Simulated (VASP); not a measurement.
# Au in VASP: single point with PBE

Aim: the single point of Au with PBE.

All numbers are computed with VASP 6.6.1; they aren't measurements. Logs are shortened: lines on timing, memory, paths and dates and some standing lists are left out, and cuts for length are marked.

## Step 1: The slab as given

The cell holds a slab with vacuum, 7 atoms: a = 2.878 Å, b = 2.878 Å, c = 28.099 Å, α = 90.00°, β = 90.00°, γ = 60.00°.

The slab is cut from a database's or a generator's crystal, which needn't be the stable form of the element.

## Step 2: Single point, PBE

Contents of INCAR:

```
SYSTEM = Au
ALGO = Normal
EDIFF = 1E-6
ENCUT = 520
GGA = PE
ISIF = 2
ISMEAR = -1
LASPH = .TRUE.
LCHARG = .TRUE.
LELF = .TRUE.
LREAL = .FALSE.
LVHAR = .TRUE.
LWAVE = .FALSE.
NBANDS = 48
NELM = 100
PREC = Accurate
SIGMA = 0.05
```

Contents of KPOINTS:

```
k-points
0
G
  12 12 1
  0 0 0
```

Contents of POSCAR:

```
Au
1.0
    2.8779245994      0.0000000000      0.0000000000
    1.4389622997      2.4923558133      0.0000000000
    0.0000000000      0.0000000000     28.0988935736
Au
7
Direct
    0.0000000000      0.0000000000      0.7611780097
    0.6666666667      0.6666666667      0.6715407112
    0.3333333333      0.3333333333      0.5836266240
    0.0000000000      0.0000000000      0.5000000000
    0.6666666667      0.6666666667      0.4163733760
    0.3333333333      0.3333333333      0.3284592888
    0.0000000000      0.0000000000      0.2388219903
```

Potentials or basis: VASP PAW PBE potentials, release 64 (Au).

Run with:

```sh
$ cat potpaw_PBE.64/Au/POTCAR > POTCAR
$ mpirun -np 1 vasp_std > vasp.out
```

OUTCAR:

```text
SYSTEM = Au
   EDIFF = 1E-6
   ENCUT = 520
   GGA = PE
   ISIF = 2
   ISMEAR = -1
   LASPH = .TRUE.
   LREAL = .FALSE.
   NELM = 100
   PREC = Accurate

 ion  position               nearest neighbor table
   1  0.000  0.000  0.761-   2 3.02   2 3.02   2 3.02
   2  0.667  0.667  0.672-   3 2.98   3 2.98   3 2.98   1 3.02   1 3.02   1 3.02
   3  0.333  0.333  0.584-   4 2.88   4 2.88   4 2.88   2 2.98   2 2.98   2 2.98
   4  0.000  0.000  0.500-   3 2.88   5 2.88   5 2.88   3 2.88   3 2.88   5 2.88
   5  0.667  0.667  0.416-   4 2.88   4 2.88   4 2.88   6 2.98   6 2.98   6 2.98
   6  0.333  0.333  0.328-   5 2.98   5 2.98   5 2.98   7 3.02   7 3.02   7 3.02
   7  0.000  0.000  0.239-   6 3.02   6 3.02   6 3.02

  LATTYP: Found a hexagonal cell.
 ALAT       =     2.8779245994
 C/A-ratio  =     9.7635961620

  Lattice vectors:

 A1 = (  -1.4389622997,  -2.4923558133,   0.0000000000)
 A2 = (   2.8779245994,   0.0000000000,   0.0000000000)
 A3 = (   0.0000000000,   0.0000000000,  28.0988935736)

Analysis of symmetry for initial positions (statically):
=====================================================================
 Subroutine PRICEL returns:
 Original cell was already a primitive cell.

 Routine SETGRP: Setting up the symmetry group for a
 hexagonal supercell.

 Subroutine GETGRP returns: Found 12 space group operations
 (whereof 12 operations were pure point group operations)
 out of a pool of 24 trial point group operations.

The static configuration has the point symmetry D_3d.

Analysis of symmetry for dynamics (positions and initial velocities):
=====================================================================
 Subroutine PRICEL returns:
 Original cell was already a primitive cell.

 Routine SETGRP: Setting up the symmetry group for a
 hexagonal supercell.

 Subroutine GETGRP returns: Found 12 space group operations
 (whereof 12 operations were pure point group operations)
 out of a pool of 24 trial point group operations.

The dynamic configuration has the point symmetry D_3d.

 Subroutine INISYM returns: Found 12 space group operations
 (whereof 12 operations are pure point group operations),
 and found     1 'primitive' translations

----------------------------------------------------------------------------------------

                                     Primitive cell

  volume of cell :     201.5481

  direct lattice vectors                    reciprocal lattice vectors
     2.877924599  0.000000000  0.000000000     0.347472620 -0.200613411  0.000000000
     1.438962300  2.492355813  0.000000000     0.000000000  0.401226821  0.000000000
[... 97 lines left out ...]
   POTIM  = 0.5000    time-step for ionic-motion
   TEBEG  =    0.0;   TEEND  =   0.0 temperature during run
   PSTRESS=    0.0 pullay stress
   NELECT =      77.0000    total number of electrons
   NUPDOWN=      -1.0000    fix difference up-down
   EMIN   =  10.00;   EMAX   =-10.00  energy-range for DOS
   EFERMI =   0.00;   METHOD = LEGACY
   ISMEAR =    -1;   SIGMA  =   0.05  broadening in eV -4-tet -1-fermi 0-gaus
   EFERMI_NEDOS =   21; number of points for ismear=-14 and -15
   IALGO  =     38    algorithm
   IMIX   =      4    mixing-type and parameters
     AMIX     =   0.40;   BMIX     =  1.00
     AMIX_MAG =   1.60;   BMIX_MAG =  1.00
  volume/ion in A,a.u.               =      28.79       194.30
  Fermi-wavevector in a.u.,A,eV,Ry     =   1.187897  2.244800 19.199177  1.411100
  Thomas-Fermi vector in A             =   2.324039
   LORBIT       =      0    0 simple, 1 ext, 2 COOP (PROOUT), +10 PAW based schemes
   GGA     = PE    functional components
   LHFCALC =     F    Hartree Fock is set to
   AEXX    =    0.0000 exact exchange contribution
   IVDW    =     0    specifies the selected vdW correction
   LEPSILON=     F    determine dielectric tensor
   LRPA    =     F    only Hartree local field effects (RPA)
 non-spin polarized calculation
  energy-cutoff  :      520.00
  volume of cell :      201.55
 maximum number of plane-waves:      5481
 NGX is ok and might be reduce to    24
   NGX = 11   NGY = 11   NGZ =105

 number of electron      77.0000014 magnetization

 Free energy of the ion-electron system (eV)
  ---------------------------------------------------
  ext. energy  EPLUGINS =         0.00000000
  ---------------------------------------------------
  free energy    TOTEN  =       -21.90774070 eV

  energy without entropy =      -21.89730397  energy(sigma->0) =      -21.90252234

 E-fermi :   3.4299     XC(G=0):  -8.1916

 val. band max:        3.3126925449   @ k =   0.2500   0.0000   0.0000
 cond. band min:       3.5222601884   @ k =   0.5000   0.1667   0.0000
 fundamental gap:      0.2095676435
 Fermi energy:         3.4299363754

 k-point     1 :       0.0000    0.0000    0.0000
  band No.  band energies     occupation
      1      -6.1548      2.00000
      2      -5.5045      2.00000
      3      -4.9214      2.00000
      4      -4.2875      2.00000
      5      -3.9421      2.00000
      6      -3.6366      2.00000
[... 958 lines left out ...]
     47       8.9830      0.00000
     48       9.5073      0.00000

------------------------ aborting loop because EDIFF is reached ----------------------------------------

  FORCE on cell =-STRESS in cart. coord.  units (eV):
  Direction    XX          YY          ZZ          XY          YZ          ZX
  --------------------------------------------------------------------------------------
  -------------------------------------------------------------------------------------
  Total        1.1063167      1.1063167      1.7485008      0.0000000      0.0000000      0.0000000
  in kB        8.7945045      8.7945045     13.8994542      0.0000000      0.0000000      0.0000000
  external PRESSURE =      10.4961544 kB  Pullay stress =       0.0000000 kB

 VOLUME and BASIS-vectors are now :
 -----------------------------------------------------------------------------
  energy-cutoff  :      520.00
  volume of cell :      201.55
      direct lattice vectors                 reciprocal lattice vectors
     2.877924599  0.000000000  0.000000000     0.347472620 -0.200613411  0.000000000
     1.438962300  2.492355813  0.000000000     0.000000000  0.401226821  0.000000000
     0.000000000  0.000000000 28.098893574     0.000000000  0.000000000  0.035588590

 POSITION                                       TOTAL-FORCE (eV/Angst)
 -----------------------------------------------------------------------------------
      0.00000      0.00000     21.38826        -0.000000     -0.000000      0.008020
      2.87792      1.66157     18.86955        -0.000000     -0.000000     -0.018293
      1.43896      0.83079     16.39926         0.000000     -0.000000      0.403486
      0.00000      0.00000     14.04945        -0.000000     -0.000000      0.000000
      2.87792      1.66157     11.69963        -0.000000      0.000000     -0.403486
      1.43896      0.83079      9.22934         0.000000      0.000000      0.018293
      0.00000      0.00000      6.71063        -0.000000     -0.000000     -0.008020
 -----------------------------------------------------------------------------------
    total drift:                                0.000000      0.000000     -0.000000

  FREE ENERGIE OF THE ION-ELECTRON SYSTEM (eV)
  ---------------------------------------------------
  free  energy   TOTEN  =       -21.9077407037 eV

  energy  without entropy=      -21.8973039672  energy(sigma->0) =      -21.90252234
```

stdout:

```text
POSCAR found type information on POSCAR Au
 POSCAR found :  1 types and       7 ions
 scaLAPACK will be used
 LDA part: xc-table for (Slater+PW92), standard interpolation
 POSCAR, INCAR and KPOINTS ok, starting setup
 FFT: planning ... GRIDC
 FFT: planning ... GRID_SOFT
 FFT: planning ... GRID
 WAVECAR not read
 entering main loop
```

It took 2.8 min on 1 thread of AMD EPYC 9R45 (Zen 5), shared host; peak memory 0.37 GiB.

Results:

| Quantity | Value |
| --- | --- |
| Free energy | -21.9077 eV |
| Largest force | 0.403 eV/Å |
| Band gap on the k mesh | none (metal or under the smearing width) |

Forces on the atoms (eV/Å):
```
Au   0.000  0.000  0.008
Au   0.000  0.000 -0.018
Au   0.000  0.000  0.403
Au   0.000  0.000  0.000
Au   0.000  0.000 -0.403
Au   0.000  0.000  0.018
Au   0.000  0.000 -0.008
```

Levels at points of the mesh, in eV from the Fermi level:
```tsv
k point	band 35	band 36	band 37	band 38	band 39	band 40	band 41	band 42	band 43	band 44
(0.00, 0.00, 0.00)	-2.56	-2.30	-2.30	-2.14	-2.14	-2.03	-2.03	-0.76	-0.25	3.65
(0.50, 0.00, 0.00)	-1.41	-0.39	0.40	0.90	1.15	1.16	1.44	1.44	3.27	3.59
```

Spin-orbit coupling is left out, which matters for the levels of Au.
